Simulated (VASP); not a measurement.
# Which face does Rb expose?

Aim: compare the low-index faces of Rb at one level of theory.

Main program and level: VASP 6.6.1; PBE; plane waves and PAW (Rb_pv).

## 1. The structure

Symmetry: Im-3m, No. 229, cubic system. The conventional cell has a = 5.590 Å, b = 5.590 Å, c = 5.590 Å, α = 90.00°, β = 90.00°, γ = 90.00°. Rb has 8 Rb at 4.84 Å nearest.

Structure file:

```cif
data_structure
_symmetry_space_group_name_H-M 'P 1'
_symmetry_Int_Tables_number 1
_cell_length_a 4.8411
_cell_length_b 4.8411
_cell_length_c 4.8411
_cell_angle_alpha 109.471
_cell_angle_beta 109.471
_cell_angle_gamma 109.471
_cell_volume 87.34
loop_
_atom_site_label
_atom_site_type_symbol
_atom_site_fract_x
_atom_site_fract_y
_atom_site_fract_z
_atom_site_occupancy
Rb1 Rb 0.00000 0.00000 0.00000 1
```

## 2. The bulk reference, job relaxation, k-mesh 10×10×10

The bulk crystal is relaxed first, so that the slabs are cut at this functional's lattice.

File INCAR:

```
SYSTEM = Rb
PREC = Accurate
ENCUT = 420
EDIFF = 1E-06
NELM = 120
ISMEAR = 1
SIGMA = 0.15
LREAL = .FALSE.
ALGO = Normal
GGA = PE
NBANDS = 9
LORBIT = 11
LWAVE = .FALSE.
LCHARG = .FALSE.
KPAR = 4
LASPH = .TRUE.
IBRION = 2
NSW = 30
ISIF = 3
EDIFFG = -0.01
POTIM = 0.4
```

File POSCAR:

```
Rb
1.0
   -2.7950000000      2.7950000000      2.7950000000
    2.7950000000     -2.7950000000      2.7950000000
    2.7950000000      2.7950000000     -2.7950000000
Rb
1
Direct
    0.0000000000      0.0000000000      0.0000000000
```

File KPOINTS:

```
Automatic mesh
0
Gamma
10 10 10
0 0 0
```

PAW data sets: Rb_pv (PBE family, release 64).

Started as:

```sh
$ mpirun -np 4 vasp_std
```

What it wrote:

```text
[banner, memory and clock lines left out]
running    4 mpi-ranks, on    1 nodes
 distrk:  each k-point on    1 cores,    4 groups
 distr:  one band on    1 cores,    1 groups

 POSCAR found type information on POSCAR Rb
 POSCAR found :  1 types and       1 ions
 LDA part: xc-table for (Slater+PW92), standard interpolation
 POSCAR, INCAR and KPOINTS ok, starting setup
 FFT: planning ... GRIDC
 FFT: planning ... GRID_SOFT
 FFT: planning ... GRID
 WAVECAR not read
 entering main loop
       N       E                     dE             d eps       ncg     rms          rms(c)
DAV:   1     0.921269314096E+01    0.92127E+01   -0.23292E+03   846   0.433E+02
DAV:   2    -0.863081802264E+00   -0.10076E+02   -0.10047E+02  1220   0.687E+01
DAV:   3    -0.910819862015E+00   -0.47738E-01   -0.47686E-01  1144   0.434E+00
DAV:   4    -0.910910629355E+00   -0.90767E-04   -0.90762E-04  1098   0.163E-01
DAV:   5    -0.910910900509E+00   -0.27115E-06   -0.27101E-06  1050   0.780E-03    0.172E+00
DAV:   6    -0.911502821125E+00   -0.59192E-03   -0.13190E-03   933   0.211E-01    0.107E+00
DAV:   7    -0.912440232584E+00   -0.93741E-03   -0.32048E-03   885   0.333E-01    0.480E-02
DAV:   8    -0.912515756050E+00   -0.75523E-04   -0.96631E-05   940   0.641E-02    0.970E-03
DAV:   9    -0.912522128107E+00   -0.63721E-05   -0.86128E-06   981   0.171E-02    0.423E-03
DAV:  10    -0.912521630822E+00    0.49728E-06   -0.31287E-06   944   0.105E-02
   1 F= -.91252163E+00 E0= -.91190883E+00  d E =-.912522E+00
 curvature:   0.00 expect dE= 0.000E+00 dE for cont linesearch  0.000E+00
 trial: gam= 0.00000 g(F)=  0.176E-64 g(S)=  0.644E-03 ort = 0.000E+00 (trialstep = 0.100E+01)
 search vector abs. value=  0.644E-03
 bond charge predicted
       N       E                     dE             d eps       ncg     rms          rms(c)
DAV:   1    -0.914931576764E+00   -0.24094E-02   -0.43092E-02   853   0.128E+00    0.191E-01
DAV:   2    -0.913622858302E+00    0.13087E-02   -0.13746E-03   864   0.221E-01    0.884E-02
DAV:   3    -0.913110097195E+00    0.51276E-03   -0.13379E-03   891   0.223E-01    0.569E-02
DAV:   4    -0.913094257972E+00    0.15839E-04   -0.12265E-05  1018   0.177E-02    0.112E-02
DAV:   5    -0.913093959662E+00    0.29831E-06   -0.41881E-06   931   0.127E-02
   2 F= -.91309396E+00 E0= -.91248744E+00  d E =-.572329E-03
[...]
3 F= -.91405698E+00 E0= -.91346707E+00  d E =-.153535E-02
 curvature:  -2.25 expect dE=-0.748E-04 dE for cont linesearch -0.748E-04
 ZBRENT: extrapolating
 opt :   5.2268  next Energy=    -0.914147 (dE=-0.163E-02)
 bond charge predicted
       N       E                     dE             d eps       ncg     rms          rms(c)
DAV:   1    -0.916843886427E+00   -0.27868E-02   -0.63568E-02   851   0.155E+00    0.233E-01
DAV:   2    -0.914916884081E+00    0.19270E-02   -0.20191E-03   857   0.267E-01    0.107E-01
DAV:   3    -0.914160238914E+00    0.75665E-03   -0.19662E-03   891   0.269E-01    0.688E-02
DAV:   4    -0.914138068733E+00    0.22170E-04   -0.17522E-05  1020   0.210E-02    0.135E-02
DAV:   5    -0.914137409609E+00    0.65912E-06   -0.60950E-06   931   0.153E-02
   4 F= -.91413741E+00 E0= -.91355352E+00  d E =-.161578E-02
 curvature:  -2.70 expect dE=-0.533E-06 dE for cont linesearch -0.533E-06
 trial: gam= 0.00000 g(F)=  0.293E-64 g(S)=  0.198E-06 ort =-0.113E-04 (trialstep = 0.185E+01)
 search vector abs. value=  0.198E-06
 reached required accuracy - stopping structural energy minimisation
```

Elapsed: 14 s, on 4 MPI ranks of Intel Xeon Platinum 8259CL at 2.50GHz (Skylake/Cascade Lake), shared host; peak memory 0.75 GiB.

Lines that name or quote the potential files are left out of all logs, and their timing lines are given in words.

From OUTCAR (step 2):

```text
ion  position               nearest neighbor table
   1  0.000  0.000  0.000-

  LATTYP: Found a body centered cubic cell.
 ALAT       =     5.5900000000

 Subroutine GETGRP returns: Found 48 space group operations
 (whereof 48 operations were pure point group operations)

The static configuration has the point symmetry O_h .

 Found     47 irreducible k-points:

   k-points           NKPTS =     47   k-points in BZ     NKDIM =     47   number of bands    NBANDS=      9

   dimension x,y,z NGX =    32 NGY =   32 NGZ =   32
   dimension x,y,z NGXF=    64 NGYF=   64 NGZF=   64

   ENCUT  =  420.0 eV  30.87 Ry    5.56 a.u.   8.09  8.09  8.09*2*pi/ulx,y,z

   NELECT =       7.0000    total number of electrons

 k-points in reciprocal lattice and weights: Automatic mesh
   0.00000000  0.00000000  0.00000000       0.001
   0.10000000  0.00000000  0.00000000       0.012
   0.20000000  0.00000000  0.00000000       0.012
   0.30000000  0.00000000  0.00000000       0.012
   0.40000000  0.00000000  0.00000000       0.012
   0.50000000  0.00000000  0.00000000       0.006
   0.10000000  0.10000000  0.00000000       0.024
   0.20000000  0.10000000  0.00000000       0.048
   0.30000000  0.10000000  0.00000000       0.048
[...]
0.50000000  0.50000000  0.40000000       0.012
   0.50000000  0.50000000  0.50000000       0.001

 average (electrostatic) potential at core
       1 -17.6745

 E-fermi :  -1.0883

 k-point     1 :       0.0000    0.0000    0.0000
  band No.  band energies     occupation
      1     -14.0433      2.00000
      2     -14.0433      2.00000
      3     -14.0433      2.00000
      4      -3.0629      2.00000
      5       2.5831      0.00000
      6       2.5831      0.00000
      7       2.5831      0.00000
      8       3.5186      0.00000
      9       3.5186      0.00000

 k-point     2 :       0.1000    0.0000    0.0000
  band No.  band energies     occupation
      1     -14.0526      2.00000
      2     -14.0464      2.00000
      3     -14.0433      2.00000
      4      -2.9450      2.00000
      5       2.3929      0.00000
      6       2.4219      0.00000
      7       2.6926      0.00000
      8       3.3029      0.00000
      9       3.4767      0.00000

 k-point     3 :       0.2000    0.0000    0.0000
  band No.  band energies     occupation
      1     -14.0765      2.00000
      2     -14.0543      2.00000
      3     -14.0433      2.00000
      4      -2.6019      2.00000
      5       1.7540     -0.00000
      6       2.0882      0.00000
      7       3.0160      0.00000
      8       3.2846      0.00000
      9       3.4311      0.00000

  Total       -0.0013072     -0.0013072     -0.0013072     -0.0000000     -0.0000000      0.0000000
  in kB       -0.0229290     -0.0229290     -0.0229290     -0.0000000     -0.0000000      0.0000000
  external PRESSURE =      -0.0229290 kB  Pullay stress =       0.0000000 kB

  energy-cutoff  :      420.00
  volume of cell :       91.34
      direct lattice vectors                 reciprocal lattice vectors
    -2.837041700  2.837041700  2.837041700     0.000000000  0.176239919  0.176239919
     2.837041700 -2.837041700  2.837041700     0.176239919  0.000000000  0.176239919
     2.837041700  2.837041700 -2.837041700     0.176239919  0.176239919  0.000000000

 POSITION                                       TOTAL-FORCE (eV/Angst)
 -----------------------------------------------------------------------------------
     -0.00000      0.00000      0.00000         0.000000      0.000000      0.000000
 -----------------------------------------------------------------------------------
    total drift:                                0.000000      0.000000     -0.000000

  FREE ENERGIE OF THE ION-ELECTRON SYSTEM (eV)
  ---------------------------------------------------
  free  energy   TOTEN  =        -0.9141374096 eV

  energy  without entropy=       -0.9123857288  energy(sigma->0) =       -0.91355352

 reached required accuracy - stopping structural energy minimisation

 total charge
# of ion       s       p       d       tot
------------------------------------------
    1        0.145   5.944   0.012   6.102

[... 3 further parts left out ...]
```

CONTCAR:

```
Rb
   1.00000000000000
    -2.8370417000414578    2.8370417000414578    2.8370417000414578
     2.8370417000414578   -2.8370417000414578    2.8370417000414578
     2.8370417000414578    2.8370417000414578   -2.8370417000414578
  Rb
     1
Direct
     0.0000000000000000    0.0000000000000000    0.0000000000000000
```

This run has no spin polarisation. Its electron count is odd, so without a moment it is a metal by construction. The k-mesh is coarse for a metal. The run keeps the 48 symmetry operations of its start, so it cannot find a distortion of lower symmetry.

Relaxation path:

| step | energy less that of the first step (eV) | largest force (eV/Å) | pressure (GPa) | volume (Å³) |
| --- | --- | --- | --- | --- |
| 1 | 0.0000 | 0.0000 | 0.14 | 87.34 |
| 2 | -0.0006 | 0.0000 | 0.11 | 88.09 |
| 3 | -0.0015 | 0.0000 | 0.03 | 90.39 |
| 4 | -0.0016 | 0.0000 | 0.00 | 91.34 |

| conventional cell, symmetrised | before | after | change |
| --- | --- | --- | --- |
| a (Å) | 5.590 | 5.674 | +1.5 % |
| b (Å) | 5.590 | 5.674 | +1.5 % |
| c (Å) | 5.590 | 5.674 | +1.5 % |
| volume (Å³/atom) | 87.34 | 91.34 | +4.6 % |

Final coordinates:

```xyz
1
Lattice="-2.8370 2.8370 2.8370 2.8370 -2.8370 2.8370 2.8370 2.8370 -2.8370" Properties=species:S:1:pos:R:3 pbc="T T T"
Rb    0.0000    0.0000    0.0000
```

This step gave:

- electronic cycles: 26
- electrons: 7
- free energy (TOTEN): -0.9141 eV
- energy at zero smearing: -0.9136 eV
- Fermi energy: -1.088 eV
- metallic: yes

The run ended after 4 ionic steps, 0.002 eV below its first step, once forces and stress met EDIFFG = -0.01.

Energy at zero smearing: -0.91355 eV.

## 3. The bulk reference, job self-consistent run, k-mesh 12×12×12

File INCAR:

```
SYSTEM = Rb
PREC = Normal
ENCUT = 320
EDIFF = 1E-06
NELM = 120
ISMEAR = 1
SIGMA = 0.15
LREAL = .FALSE.
ALGO = Fast
GGA = PE
NBANDS = 9
LORBIT = 11
LWAVE = .FALSE.
LCHARG = .FALSE.
KPAR = 4
LASPH = .TRUE.
```

File POSCAR:

```
Rb
1.0
   -2.8370417000      2.8370417000      2.8370417000
    2.8370417000     -2.8370417000      2.8370417000
    2.8370417000      2.8370417000     -2.8370417000
Rb
1
Direct
    0.0000000000      0.0000000000      0.0000000000
```

File KPOINTS:

```
Automatic mesh
0
Gamma
12 12 12
0 0 0
```

Started as:

```sh
$ mpirun -np 4 vasp_std
```

What it wrote:

```text
[... set-up lines as in an earlier step ...]
 entering main loop
       N       E                     dE             d eps       ncg     rms          rms(c)
DAV:   1     0.807592488264E+01    0.80759E+01   -0.20805E+03  1296   0.344E+02
DAV:   2    -0.857159648727E+00   -0.89331E+01   -0.88897E+01  1776   0.618E+01
DAV:   3    -0.913939957830E+00   -0.56780E-01   -0.56727E-01  1711   0.436E+00
DAV:   4    -0.914082077169E+00   -0.14212E-03   -0.14211E-03  1615   0.212E-01
DAV:   5    -0.914082573219E+00   -0.49605E-06   -0.49595E-06  1699   0.110E-02    0.161E+00
RMM:   6    -0.914865325735E+00   -0.78275E-03   -0.91602E-04  1319   0.181E-01    0.999E-01
RMM:   7    -0.915926805457E+00   -0.10615E-02   -0.26427E-03  1341   0.320E-01    0.457E-02
RMM:   8    -0.916021327758E+00   -0.94522E-04   -0.15366E-04  1511   0.952E-02    0.752E-03
RMM:   9    -0.916024077248E+00   -0.27495E-05   -0.17945E-05  1710   0.358E-02    0.424E-03
RMM:  10    -0.916024109739E+00   -0.32491E-07   -0.30899E-06  1612   0.143E-02
   1 F= -.91602411E+00 E0= -.91565935E+00  d E =-.109429E-02
```

Wall time 3.8 s (4 MPI ranks); peak memory 0.56 GiB; 13 s of CPU time.

OUTCAR, selected parts (step 3):

```text
  LATTYP: Found a body centered cubic cell.
 ALAT       =     5.6740834000

The static configuration has the point symmetry O_h .

 Found     72 irreducible k-points:

   k-points           NKPTS =     72   k-points in BZ     NKDIM =     72   number of bands    NBANDS=      9

   dimension x,y,z NGX =    24 NGY =   24 NGZ =   24
   dimension x,y,z NGXF=    48 NGYF=   48 NGZF=   48

   ENCUT  =  320.0 eV  23.52 Ry    4.85 a.u.   7.17  7.17  7.17*2*pi/ulx,y,z

   NELECT =       7.0000    total number of electrons

 E-fermi :  -1.0993

 k-point     1 :       0.0000    0.0000    0.0000
  band No.  band energies     occupation
      1     -14.0427      2.00000
      2     -14.0427      2.00000
      3     -14.0427      2.00000
      4      -3.0626      2.00000
      5       2.5835      0.00000
      6       2.5835      0.00000
      7       2.5835      0.00000
      8       3.5190      0.00000
      9       3.5190      0.00000

 k-point     2 :       0.0833    0.0000    0.0000
  band No.  band energies     occupation
      1     -14.0492      2.00000
      2     -14.0448      2.00000
      3     -14.0427      2.00000
      4      -2.9805      2.00000
      5       2.4587      0.00000
      6       2.4677      0.00000
      7       2.6596      0.00000
      8       3.3417      0.00000
      9       3.4879      0.00000

  Total       -0.0042045     -0.0042045     -0.0042045     -0.0000000      0.0000000     -0.0000000
  in kB       -0.0737512     -0.0737512     -0.0737512     -0.0000000      0.0000000     -0.0000000
  external PRESSURE =      -0.0737512 kB  Pullay stress =       0.0000000 kB

  energy-cutoff  :      320.00
  volume of cell :       91.34
      direct lattice vectors                 reciprocal lattice vectors
    -2.837041700  2.837041700  2.837041700     0.000000000  0.176239919  0.176239919
     2.837041700 -2.837041700  2.837041700     0.176239919  0.000000000  0.176239919
     2.837041700  2.837041700 -2.837041700     0.176239919  0.176239919  0.000000000

 POSITION                                       TOTAL-FORCE (eV/Angst)
 -----------------------------------------------------------------------------------
      0.00000      0.00000      0.00000         0.000000     -0.000000     -0.000000
 -----------------------------------------------------------------------------------
    total drift:                                0.000000      0.000000      0.000000

  FREE ENERGIE OF THE ION-ELECTRON SYSTEM (eV)
  ---------------------------------------------------
  free  energy   TOTEN  =        -0.9160241097 eV

  energy  without entropy=       -0.9149298161  energy(sigma->0) =       -0.91565935

 total charge
# of ion       s       p       d       tot
------------------------------------------
    1        0.146   5.944   0.012   6.102

[... 2 parts as in an earlier step ...]

[... 6 further parts left out ...]
```

Numbers from this step:

| Item | Value |
| --- | --- |
| electronic cycles | 10 |
| free energy (TOTEN) | -0.9160 eV |
| energy at zero smearing | -0.9157 eV |
| Fermi energy | -1.099 eV |

Energy at zero smearing: -0.91566 eV.

The run ends at a pressure of -0.01 GPa.

(Continued in part 2 of 4.)

[Lines on the potential files, build, host, timing and source positions are cut from VASP's logs without a mark.]

[Logs are printed without paths, hosts, clocks, repeated set-up lines and the standing remarks that a program may print on its own settings, such as how far it seeks lower states.]

[Hosts, paths, dates, database ids (printed as entryN), source tags and the programs' standing remarks are cut or masked in the printed files.]

[Runs that stopped without an error message from VASP are left out.]

[In band tables of VASP the shares of atoms and orbitals are scaled to a sum of 1 inside the atoms' spheres.]
